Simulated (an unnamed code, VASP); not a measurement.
# Cross-check of TiO2 between VASP and the unnamed code, part 2 of 3

Wanted: the spread between two codes on one cell, functional and k mesh. The cell is taken from a series of runs on this material, whose earlier steps may have relaxed, scaled, displaced or heated it; both programs get it as it stands.

VASP 6.6.1 and the unnamed code.

So far: Starting point; VASP: zone-centre phonons, PBE, pair 1.

### 3. The unnamed code: zone-centre phonons, PBE, pair 1

Level of this step: the unnamed code beside VASP: Kohn-Sham DFT, plane waves, PBE (unnamed code).

The unnamed code runs on its PAW soft_1 files.

The same cell, functional and mesh now go to the unnamed code, which takes its cutoff from its data sets.

Input file input.yaml:

```yaml
crystal:
  lattice:
    - [2.9680998725, 0.0, 0.0]
    - [-1.4840499362, 2.495582418, 0.0]
    - [0.0, 0.0, 28.7]
  atoms:
    - { symbol: Ti, position: [0.3338387445, 0.6676774889, 0.3484320557] }
    - { symbol: O, position: [0.6664139611, 0.3328279221, 0.387503928] }
    - { symbol: O, position: [0.6664139611, 0.3328279221, 0.3093601834] }
  periodic: [true, true, false]
kpoints:
  mp_grid: { grid: [12, 12, 1] }
hamiltonian:
  xc: pbe
  pseudopotentials: { kind: paw, paw: { folder: soft_1 } }
scf:
  occupations: { method: fixed }
output:
  eigenvalues: true
phonons:
  method: dfpt
```

Run with:

```
$ dft run input.yaml --threads 4 --pin off --max-ram 16384MiB --backend cpu --events-out ev --progress --plain --runs-dir out
```

Numbers of over 12 decimals in the logs are rounded to 6 here.

Output:

```text
Warning: crystal.symmetry: narrowed to the stabiliser of the run's FFT grids — unitary ops 4 → 2. A phonons.method: dfpt run fills in the rows of the dynamical matrix that it does not solve by its symmetry operations, which is exact only for operations that map its FFT grids onto themselves: filled in by any other, the frequencies could depend on the order in which like atoms are typed, or, by more than the grids' own error, on where the crystal sits among the grids' points. Excluded: 2 operations. The run can therefore solve more perturbations, solve them on more k-points, or both, and cost more. [rest of the remark cut]
Engine: dft, aarch64-unknown-linux-gnu
Pseudopotentials: kind: paw
Pseudopotential: Ti, paw, valence charge 12, recommended cutoff 420 eV (normal), soft_1/Ti.paw
Pseudopotential: O, paw, valence charge 6, recommended cutoff 420 eV (normal), soft_1/O.paw
Functional definition: PBE
  parameter kappa = 0.804
  parameter beta = 0.066725
  exchange = pbe_x(kappa = kappa, mu = beta*pi^2/3)
  correlation = pbe_c(beta = beta)
Crystal: 3 atoms, lattice volume = 212.585 Å³
Basis set: ecut = 420 eV, 4119 PW (Γ), exchange–correlation on 40×40×384 points (8 copies of the dense FFT grid, shifted against one another)
Bands: 16, of which v1, the nominal top of the filled ones, is band 12 counted from 1 (11 counted from 0)
Symmetry: 4 space group operations
k-points: 43 of 144 (irreducible under 2 space group operations, time reversal used)
Non-local potential: Ti, projectors of the file, l = 0: 3, l = 1: 2, l = 2: 3, l = 3: 1
Non-local potential: O, projectors of the file, l = 0: 2, l = 1: 2, l = 2: 1
PAW form: soft (Blöchl's): semilocal exchange-correlation on the pseudo side does not see the compensation charge
PAW one-centre angular grid: Ti, 590 points (default); XC on 64 Gauss nodes
PAW one-centre angular grid: O, 110 points (default); XC on 64 Gauss nodes
Initial density: superposition of atomic densities (neutral atoms: chi_scale 0, normalization atom)
Initial wavefunctions: pseudopotential atomic-orbital guess
Functional: x = pbe(κ = 0.804, μ = 0.219515), c = pbe(β = 0.066725)
SCF iter   1: F=—  HF=-3641.233251 eV  |F-HF|=—  |Δ(HF+E_count)|=         —  Δρ=9.13e-2  dr2=2.02e1  ethr=3.10e-3  ⟨swp⟩=7.1  Hψ=4222  notcnv=0  defer=44
preconditioner: auto → none  [insulator: Δε(μ)=4.593 eV  Ē_g=12.560 eV  n_scr=16 (ndim 8)  ℏωp=10.2 eV  f_vac=0.796  ε∞_Penn≈1.7]
SCF iter   2: F=—  HF=-3653.886680 eV  |F-HF|=—  |Δ(HF+E_count)|=    1.27e1  Δρ=2.89e-1  dr2=2.29e2  ethr=3.10e-3  ⟨swp⟩=6.7  Hψ=3244  notcnv=0  defer=68  recentre
SCF iter   3: F=—  HF=-3638.626281 eV  |F-HF|=—  |Δ(HF+E_count)|=    1.53e1  Δρ=5.68e-2  dr2=8.78e0  ethr=3.10e-3  ⟨swp⟩=5.6  Hψ=2863  notcnv=0  defer=51
SCF iter   4: F=—  HF=-3637.169615 eV  |F-HF|=—  |Δ(HF+E_count)|=    1.46e0  Δρ=2.22e-2  dr2=1.29e0  ethr=3.10e-3  ⟨swp⟩=3.6  Hψ=1924  notcnv=0  defer=44
SCF iter   5: F=—  HF=-3637.097037 eV  |F-HF|=—  |Δ(HF+E_count)|=   7.26e-2  Δρ=1.94e-2  dr2=1.02e0  ethr=3.10e-3  ⟨swp⟩=3.7  Hψ=1795  notcnv=0  defer=53
SCF iter   6: F=—  HF=-3637.019757 eV  |F-HF|=—  |Δ(HF+E_count)|=   7.73e-2  Δρ=1.42e-2  dr2=5.91e-1  ethr=3.10e-3  ⟨swp⟩=3.0  Hψ=1306  notcnv=0  defer=68
SCF iter   7: F=—  HF=-3636.956550 eV  |F-HF|=—  |Δ(HF+E_count)|=   6.32e-2  Δρ=8.93e-3  dr2=2.32e-1  ethr=2.46e-3  ⟨swp⟩=2.2  Hψ=928  notcnv=0  defer=39
SCF iter   8: F=—  HF=-3636.935123 eV  |F-HF|=—  |Δ(HF+E_count)|=   2.14e-2  Δρ=1.13e-3  dr2=2.92e-3  ethr=9.67e-4  ⟨swp⟩=2.8  Hψ=1277  notcnv=0  defer=34
SCF iter   9: F=—  HF=-3636.936139 eV  |F-HF|=—  |Δ(HF+E_count)|=   1.02e-3  Δρ=1.25e-3  dr2=4.80e-3  ethr=1.22e-5  ⟨swp⟩=4.1  Hψ=1599  notcnv=0  defer=85
SCF iter  10: F=—  HF=-3636.935653 eV  |F-HF|=—  |Δ(HF+E_count)|=   4.85e-4  Δρ=7.05e-4  dr2=8.82e-4  ethr=1.22e-5  ⟨swp⟩=2.3  Hψ=1006  notcnv=0  defer=86
SCF iter  11: F=—  HF=-3636.935431 eV  |F-HF|=—  |Δ(HF+E_count)|=   2.22e-4  Δρ=2.26e-4  dr2=1.04e-4  ethr=3.67e-6  ⟨swp⟩=3.5  Hψ=1369  notcnv=0  defer=86
SCF iter  12: F=—  HF=-3636.935411 eV  |F-HF|=—  |Δ(HF+E_count)|=   2.03e-5  Δρ=1.21e-5  dr2=2.74e-7  ethr=4.32e-7  ⟨swp⟩=3.5  Hψ=1490  notcnv=0  defer=86
SCF iter  13: F=—  HF=-3636.935489 eV  |F-HF|=—  |Δ(HF+E_count)|=   7.79e-5  Δρ=5.16e-6  dr2=3.65e-8  ethr=1.14e-9  ⟨swp⟩=4.1  Hψ=1677  notcnv=0  defer=81
SCF iter  14: F=—  HF=-3636.935489 eV  |F-HF|=—  |Δ(HF+E_count)|=   5.33e-9  Δρ=1.28e-6  dr2=1.71e-9  ethr=1.52e-10  ⟨swp⟩=3.2  Hψ=1398  notcnv=0  defer=81
SCF iter  15: F=—  HF=-3636.935489 eV  |F-HF|=—  |Δ(HF+E_count)|=   5.63e-9  Δρ=1.89e-6  dr2=6.90e-9  ethr=7.11e-12  ⟨swp⟩=3.6  Hψ=1628  notcnv=0  defer=81
SCF iter  16: F=-3636.935489 eV  HF=-3636.935489 eV  |F-HF|=2.32e-11  |Δ(HF+E_count)|=   1.29e-9  Δρ=1.82e-7  dr2=3.88e-11  ethr=1.00e-12  ⟨swp⟩=16.8  Hψ=8143  notcnv=0
SCF 1 converged in 16 iterations: F = -3636.935489 eV  dr2 = 3.88e-11
  greatest PAW one-centre occupation: 0.999 electrons in one spin orbital (limit 2), on the Ti atom at site 0 (counted from 0), in its partial waves of l = 0
DFPT response loops at Γ: preconditioner auto → none (the input reference at scf.mixing.eps_inf says where Resta's filter doesn't serve); β = 0.50; Broyden in place of MSR1
SCF converged after 16 iterations
Free energy (F): -3636.935489 eV
Harris-Foulkes:  -3636.935489 eV  (|F-HF|=2.32e-11)
Internal energy: -3636.935489 eV  (E = F + TS)
E sigma→0 (E₀):  -3636.935489 eV
Fermi energy:    -8.413631 eV
--- Per-component energies (eV) ---
  E_band       = -611.674978
  E_kinetic    = 613.233726
  E_local      = -44631.781993  (includes V_loc(G=0)·N_el)
  E_nonlocal   = 162.089936
  E_hartree    = 21914.188151
  E_xc         = -259.308773
  E_vxc        = -328.048143  (∫ρ·V_xc dr)
  E_paw        = -1364.309903  (= ΣΔE_a)
  E_vpaw       = -255.546190  (= ΣTr[D̂ρ^β])
  E_aug_tail   = 0.001426  (compensation charges beyond the density's cutoff)
  E_ewald      = 19928.951941
  E_smearing   = -0.000000  (= −TS)
  E_closure    = 0.000000  (closes the sum)
  Σ components = -3636.935489   (vs F -3636.935489, Δ=0.00e0)
--- Band table (eV; the first three rows and the last of 43) ---
  k-point 0: bands = [... 8 lower, -11.2971, -10.0804, -10.0709, -8.6218, -5.4102, -4.5472, -4.4249, -4.3520]
  k-point 1: bands = [... 8 lower, -11.4438, -10.2297, -10.1825, -8.5453, -5.6297, -4.4593, -4.4276, -4.4173]
  k-point 2: bands = [... 8 lower, -11.2089, -10.5736, -10.4631, -8.4465, -6.1386, -4.5465, -4.4968, -4.0925]
  k-point 42: bands = [... 8 lower, -11.4700, -10.7640, -10.3671, -8.6525, -7.2774, -5.2457, -4.0472, -4.0293]
--- Phonons (Γ-DFPT): 9 representative perturbations + reference, on 43 of 144 k-points (Σ response iterations 46) ---
  ASR residual: 1.943e-4 → 0.000e0 eV/Å²; symmetrization residual: 3.594e-6 eV/Å²
  The last average, over the group as it would stand without the narrowing to the FFT grids, took up to 1.976e-6 eV/Å² of the zone centre's force constants
  ASR residual per site (eV/Å²): 9.03e-5 1.39e-4 1.94e-4
  Γ frequencies (cm⁻¹): -331.34 -323.46 0.00 0.00 0.00 376.44 385.41 577.60 714.20
  non-analytic LO–TO correction: not included (Born effective charges unavailable; polar crystals: no LO–TO splitting at Γ)
```

The job ended after 71 s (4 threads of Arm Neoverse N1, shared host; peak memory 0.86 GiB).

The column dr2 measures how far the density is from self-consistency, as an energy; F and HF (Harris–Foulkes) agree once it is small.

### 4. Side by side

Known differences besides the potentials themselves: fixed occupations in the unnamed code, narrow Gaussian smearing in VASP; the unnamed code cuts the interaction across the vacuum, VASP repeats the sheet without a dipole correction; the cutoff is 420 eV in the unnamed code and 600 eV in VASP. Total energies have different zeros and are not compared.

Both answers:

| quantity | unnamed code | VASP | difference |
| --- | --- | --- | --- |
| optical mode 1 (imaginary, printed as negative) (cm⁻¹) | -331.3 | -330.0 | -1.3 |
| optical mode 2 (imaginary, printed as negative) (cm⁻¹) | -323.5 | -321.3 | -2.1 |
| optical mode 3 (cm⁻¹) | 376.4 | 381.8 | -1.40 % |
| optical mode 4 (cm⁻¹) | 385.4 | 391.4 | -1.52 % |
| optical mode 5 (cm⁻¹) | 577.6 | 575.5 | +0.37 % |
| optical mode 6 (cm⁻¹) | 714.2 | 714.4 | -0.03 % |

Modes are paired by rising frequency, not by their patterns, so a pair may set unlike modes beside each other; they are those without the splitting of longitudinal modes. Where the cell holds vacuum, a pressure given here is an average over it and none of the material.

### 5. The unnamed code: zone-centre phonons, PBE, pair 2

Second derivatives magnify differences that forces hide, and they need a tight electronic threshold.

The cell is taken from a series of runs on this material, whose earlier steps may have relaxed, scaled, displaced or heated it; both programs get it as it stands.

input.yaml, the sections that differ from step 3:

```yaml
crystal:
  lattice:
    - [2.8816503617, 0.0, 0.0]
    - [-1.4408251808, 2.5704498906, 0.0]
    - [0.0, 0.0, 28.7]
  atoms:
    - { symbol: Ti, position: [0.3324916779, 0.6649833559, 0.3484320557] }
    - { symbol: O, position: [0.6670874944, 0.3341749888, 0.3875042027] }
    - { symbol: O, position: [0.6670874944, 0.3341749888, 0.3093599087] }
  periodic: [true, true, false]
# kpoints, hamiltonian, scf, output, phonons: as in step 3
```

Output:

```text
[...]
Crystal: 3 atoms, lattice volume = 212.585 Å³
Basis set: ecut = 420 eV, 4107 PW (Γ), exchange–correlation on 40×40×384 points (8 copies of the dense FFT grid, shifted against one another)
Bands: 16, of which v1, the nominal top of the filled ones, is band 12 counted from 1 (11 counted from 0)
Symmetry: 4 space group operations
[...]
k-point 2: bands = [... 8 lower, -11.0010, -10.5669, -10.3979, -8.4636, -6.1308, -4.6132, -4.4062, -4.2322]
  k-point 42: bands = [... 8 lower, -11.4805, -10.7195, -10.5204, -8.5878, -7.3320, -5.0878, -4.0939, -4.0692]
[...]
ASR residual: 1.132e-4 → 0.000e0 eV/Å²; symmetrization residual: 2.760e-6 eV/Å²
[...]
ASR residual per site (eV/Å²): 1.13e-4 4.63e-5 8.38e-5
  Γ frequencies (cm⁻¹): -330.48 -324.19 0.00 0.00 0.00 376.99 385.15 577.81 714.24
[...]
[key lines of the parts left out:]
SCF converged after 17 iterations
Free energy (F): -3636.935084 eV
Fermi energy:    -8.403707 eV
```

Elapsed: 67 s, on 4 threads of Arm Neoverse N1, shared host; peak memory 0.86 GiB.

### 6. VASP: zone-centre phonons, PBE, pair 2

The same cell, functional and mesh now go to VASP, with its own data sets.

Input file INCAR:

```
SYSTEM = TiO2
PREC = Accurate
ENCUT = 600
EDIFF = 1E-08
NELM = 120
ISMEAR = 0
SIGMA = 0.01
LREAL = .FALSE.
ALGO = Normal
GGA = PE
NBANDS = 18
LASPH = .TRUE.
LORBIT = 11
LWAVE = .FALSE.
LCHARG = .FALSE.
ISIF = 2
IBRION = 8
GGA_COMPAT = .FALSE.
EFERMI = MIDGAP
NELMDL = -8
KPAR = 2
```

Input file POSCAR:

```
TiO2
1.0
    2.8816503617      0.0000000000      0.0000000000
   -1.4408251808      2.5704498906      0.0000000000
    0.0000000000      0.0000000000     28.7000000000
Ti O
1 2
Direct
    0.3324916779      0.6649833559      0.3484320557
    0.6670874943      0.3341749888      0.3875042027
    0.6670874943      0.3341749888      0.3093599087
```

Input file KPOINTS:

```
Automatic mesh
0
Gamma
12 12 1
0 0 0
```

Potentials, in the order of the species: Ti_sv and O (PBE family, release 64).

Run with:

```
$ mpirun -np 2 vasp_std
```

Output:

```text
[... set-up lines as in an earlier step ...]
 entering main loop
       N       E                     dE             d eps       ncg     rms          rms(c)
DAV:   1     0.236933442120E+03    0.23693E+03   -0.12403E+04  1900   0.118E+03
DAV:   2     0.587934351795E+01   -0.23105E+03   -0.22382E+03  2102   0.299E+02
DAV:   3    -0.319664109866E+02   -0.37846E+02   -0.37671E+02  2356   0.124E+02
DAV:   4    -0.334897384447E+02   -0.15233E+01   -0.15208E+01  2212   0.243E+01
[...]
DAV:  30    -0.251155603724E+02   -0.23780E-07   -0.36064E-10  1026   0.235E-04    0.154E-05
DAV:  31    -0.251155603832E+02   -0.10715E-07    0.60658E-11   944   0.114E-04    0.128E-05
DAV:  32    -0.251155603882E+02   -0.50782E-08    0.18526E-10   998   0.569E-05
   1 F= -.25115560E+02 E0= -.25115560E+02  d E =0.000000E+00
 Linear response reoptimize wavefunctions to high precision
DAV:   1    -0.251155603939E+02   -0.56448E-08    0.18496E-10  1058   0.336E-05
DAV:   2    -0.251155603939E+02   -0.54570E-11    0.20345E-10   992   0.120E-05
 Linear response DOF=           6
 Linear response progress:
[...]
RMM:  16    -0.358282615465E+00    0.93897E-08    0.12522E-07  3762   0.171E-04    0.466E-06
RMM:  17    -0.358282599325E+00    0.16140E-07    0.52851E-08  3938   0.964E-05    0.334E-06
RMM:  18    -0.358282598749E+00    0.57612E-09    0.50886E-09  3755   0.581E-05    0.174E-06
 first order change of Fermi-energy  -0.48460E+00
 force on displaced ion       2 direction 2 :   0.000   0.440   0.593
 Linear response progress:
  Degree of freedom:   6/  6
       N       E                     dE             d eps       ncg     rms          rms(c)
RMM:   1    -0.422958781762E+00   -0.42296E+00    0.12210E-01  3328   0.378E+00
RMM:   2    -0.405941137116E+00    0.17018E-01   -0.15668E-02  3009   0.903E-01    0.268E-01
RMM:   3    -0.406879855153E+00   -0.93872E-03   -0.21658E-03  3049   0.295E-01    0.157E-01
RMM:   4    -0.407593828756E+00   -0.71397E-03   -0.14222E-03  2908   0.266E-01    0.141E-01
[...]
RMM:  22    -0.407778999903E+00    0.36146E-07    0.19534E-07  3750   0.712E-05    0.775E-06
RMM:  23    -0.407778987443E+00    0.12460E-07    0.58893E-08  3463   0.480E-05    0.590E-06
RMM:  24    -0.407778978170E+00    0.92727E-08    0.11064E-08  3837   0.264E-05    0.111E-06
 first order change of Fermi-energy  -0.21980E+01
 force on displaced ion       2 direction 3 :   0.000   0.656 -20.864
 Linear response finished
```

Hardware: 2 MPI ranks of AMD EPYC 9R45 (Zen 5), shared host.

From OUTCAR (step 6):

```text
  Total       -0.8170925     -2.0631986      0.0646639     -0.0000000      0.0000000      0.0000000
  in kB       -6.1581391    -15.5496025      0.4873492     -0.0000000      0.0000000      0.0000000
  external PRESSURE =      -7.0734641 kB  Pullay stress =       0.0000000 kB

 POSITION                                       TOTAL-FORCE (eV/Angst)
 -----------------------------------------------------------------------------------
     -0.00000      1.70931     10.00000         0.000000      0.013142      0.000000
      1.44083      0.85898     11.12137        -0.000000     -0.006571      0.064915
      1.44083      0.85898      8.87863        -0.000000     -0.006571     -0.064915
 -----------------------------------------------------------------------------------
    total drift:                                0.000001      0.000074      0.000036

[... 1 part as in an earlier step ...]

[... 1 further part left out ...]
```

### 7. Comparison

The two programs side by side:

| quantity | unnamed code | VASP | difference |
| --- | --- | --- | --- |
| optical mode 1 (imaginary, printed as negative) (cm⁻¹) | -330.5 | -329.3 | -1.1 |
| optical mode 2 (imaginary, printed as negative) (cm⁻¹) | -324.2 | -322.0 | -2.2 |
| optical mode 3 (cm⁻¹) | 377.0 | 382.8 | -1.52 % |
| optical mode 4 (cm⁻¹) | 385.1 | 391.0 | -1.48 % |
| optical mode 5 (cm⁻¹) | 577.8 | 576.9 | +0.16 % |
| optical mode 6 (cm⁻¹) | 714.2 | 714.4 | -0.03 % |

Modes are paired by rising frequency, not by their patterns, so a pair may set unlike modes beside each other; they are those without the splitting of longitudinal modes. Where the cell holds vacuum, a pressure given here is an average over it and none of the material.

(Continued in part 3 of 3.)

[Lines on the potential files, build, host, timing and source positions are cut from VASP's logs without a mark.]

[Logs are printed without paths, hosts, clocks, repeated set-up lines and the standing remarks that a program may print on its own settings, such as how far it seeks lower states.]

[Hosts, paths, dates, database ids (printed as entryN), source tags and the programs' standing remarks are cut or masked in the printed files.]

[VASP runs that did not converge can be left out without a line of their own.]
